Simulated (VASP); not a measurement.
Computed with PBE GGA, VASP's PBE PAW potentials (set 64) (plane waves; VASP).

VASP input:

### INCAR
```
! general
SYSTEM   =  InAs
PREC     =  Accurate
ENCUT    =  480
LREAL    =  F
LASPH    =  T

! electronic loop
EDIFF    =  1E-7
NELM     =  100
ALGO     =  Normal
LMAXMIX  =  4

! smearing
ISMEAR   =  1
SIGMA    =  0.1

! functional
GGA      =  PE

! ions
IBRION   =  2
NSW      =  30
ISIF     =  2
EDIFFG   =  -0.01

! output
LWAVE    =  F
LCHARG   =  F
```

**POSCAR**
```
InAs
1
    0.0000000000     3.1393104914     3.1393104914
    3.0929167403     0.0463937511     3.0929167403
    3.0929167403     3.0929167403     0.0463937511
In As
1 1
Direct
  0.0000000000   0.0000000000   0.0000000000
  0.2500000000   0.2500000000   0.2500000000
```

**KPOINTS**
```
kpoints
0
G
 10 10 10
0 0 0
```

POTCAR, in this order: In_d As (PBE.64 set). Program: vasp_std.

What will the output report for the number of irreducible k-points (NKPTS), number of bands (NBANDS), largest plane-wave count, number of space-group operations, FFT grid (NGX, NGY, NGZ)?

```yaml
number of irreducible k-points (NKPTS): 171
number of bands (NBANDS): 13
largest_plane_wave_count: 1426
number_of_space_group_operations: 4
FFT grid (NGX, NGY, NGZ): 32 × 32 × 32
```

The compound is InAs in the zinc blende structure. This cell was strained or had an atom moved on purpose. Symmetry was kept, so distortions that lower it aren't found.
